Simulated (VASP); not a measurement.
# In₃SbTe₂: restarted molecular dynamics, 2 variants

In₃SbTe₂, Immm (no. 71), 12 atoms in the cell. PBE, molecular dynamics; PAW potentials Te, Sb, In (PBE set).

| Restart from | Temperature at the end (K) | The same without a restart (K) | Potential energy at the end (eV/atom) | The same without a restart (eV/atom) | Electronic steps in the first step after the restart | Time (s) |
|---|---|---|---|---|---|---|
| CONTCAR with velocities, WAVECAR read | 789.0 | 789.0 | -3.10515 | -3.10515 | 4 | 158 |
| CONTCAR with velocities, no WAVECAR | 789.0 | 789.0 | -3.10515 | -3.10515 | 14 | 169 |

Limits: 240 fs of 12 atoms are too short for converged averages; the cell is only 4.5 Å across, so each atom moves in step with near copies of itself.

## Input of the first row

INCAR.step1:
```
GGA = PE
PREC = Normal
ENCUT = 200
EDIFF = 1E-6
NELMIN = 4
NELM = 60
ALGO = Fast
LREAL = Auto
LASPH = T
ISMEAR = -1
SIGMA = 0.069
ISYM = 0
LWAVE = T
LCHARG = F
IBRION = 0
NSW = 30
POTIM = 4.0
TEBEG = 1600
ISIF = 2
RANDOM_SEED = 234949 0 0
MDALGO = 1
ANDERSEN_PROB = 0.0
KPAR = 2
```

INCAR.step2, as INCAR.step1 but for:
```
- LWAVE = T
+ LWAVE = F
```

KPOINTS:
```
k-points
0
Gamma
  3 2 1
```

POSCAR.step1:
```
In3SbTe2
1.0
    4.4737500000      0.0000000000      0.0000000000
    0.0000000000      6.2520420000      0.0000000000
    0.0000000000      0.0000000000     13.0255840000
Te Sb In
4 2 6
Direct
    0.5000000000      0.0000000000      0.8287300000
    0.0000000000      0.5000000000      0.6712700000
    0.0000000000      0.5000000000      0.3287300000
    0.5000000000      0.0000000000      0.1712700000
    0.0000000000      0.5000000000      0.0000000000
    0.5000000000      0.0000000000      0.5000000000
    0.5000000000      0.5000000000      0.8390380000
    0.0000000000      0.0000000000      0.6609620000
    0.0000000000      0.0000000000      0.0000000000
    0.0000000000      0.0000000000      0.3390380000
    0.5000000000      0.5000000000      0.1609620000
    0.5000000000      0.5000000000      0.5000000000
```

Commands (each step's output is kept before the next begins):
```
cat potpaw_PBE.64/Te/POTCAR potpaw_PBE.64/Sb/POTCAR potpaw_PBE.64/In/POTCAR > POTCAR
cp INCAR.step1 INCAR
cp POSCAR.step1 POSCAR
mpirun -np 2 vasp_std > vasp.out
cp CONTCAR POSCAR
cp INCAR.step2 INCAR
mpirun -np 2 vasp_std > vasp.out
```

Changes of the last row against the first:
```
(step 1)
- LWAVE = True
+ LWAVE = False
```

VASP 6.6.1 took 158 s on 2 cores (Intel Xeon 6975P-C (Granite Rapids)), a shared host.
